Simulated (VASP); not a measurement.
VASP runs on LaPd5 (space group P6/mmm) share one base input (PBEsol GGA, plane waves, VASP's PBE PAW potentials (set 64)) and change the settings named in each case.

**POSCAR**
```
LaPd5
1
    5.3411600000     0.0000000000     0.0000000000
   -2.6705800000     4.6255800000     0.0000000000
    0.0000000000     0.0000000000     4.4877000000
La Pd
1 5
Direct
  0.0000000000   0.0000000000   0.0000000000
  0.0000000000   0.5000000000   0.5000000000
  0.5000000000   0.0000000000   0.5000000000
  0.5000000000   0.5000000000   0.5000000000
  0.3333330000   0.6666670000   0.0000000000
  0.6666670000   0.3333330000   0.0000000000
```

INCAR:
```
SYSTEM=LaPd5
PREC=Accurate; ENCUT=300; LREAL=.FALSE.
LASPH=.TRUE.
EDIFF=1E-6; NELM=100; ALGO=Normal
LMAXMIX=6
ISMEAR=0; SIGMA=0.136
GGA=PS
ISIF=2
LWAVE=.FALSE.; LCHARG=.FALSE.
```

File KPOINTS:
```
Automatic mesh
0
Gamma
  7 7 7
```

POTCAR, in this order: La Pd (PBE.64 set). Program: vasp_std.

```tsv
change	E(σ→0) (eV/atom)	pressure (GPa)	−TS (eV)
base run	-6.4106	-4.54	-0.0563
GGA removed, POTCAR La Pd (LDA.64 set)	-6.8769	-8.30	-0.0560
GGA_COMPAT = .FALSE., LNONCOLLINEAR = .TRUE., LSORBIT = .TRUE., MAGMOM = 0.0 0.0 0.0 0.0 0.0 0.0 0.0 0.0 0.0 0.0 0.0 0.0 0.0 0.0 0.0 0.0 0.0 0.0, program vasp_ncl	-6.4908	-4.54	-0.0555
KPOINTS 5×5×5 Γ-centred mesh	-6.4057	-4.48	-0.0524
```
 Energies of different potentials or functionals have different zeros.

The structure comes from a computed database's LaPd5 entry (P6/mmm); how it stands against other phases isn't given here. The cell was not relaxed at this level. The electron count is odd and the run is not spin-polarised, which forces a metal.
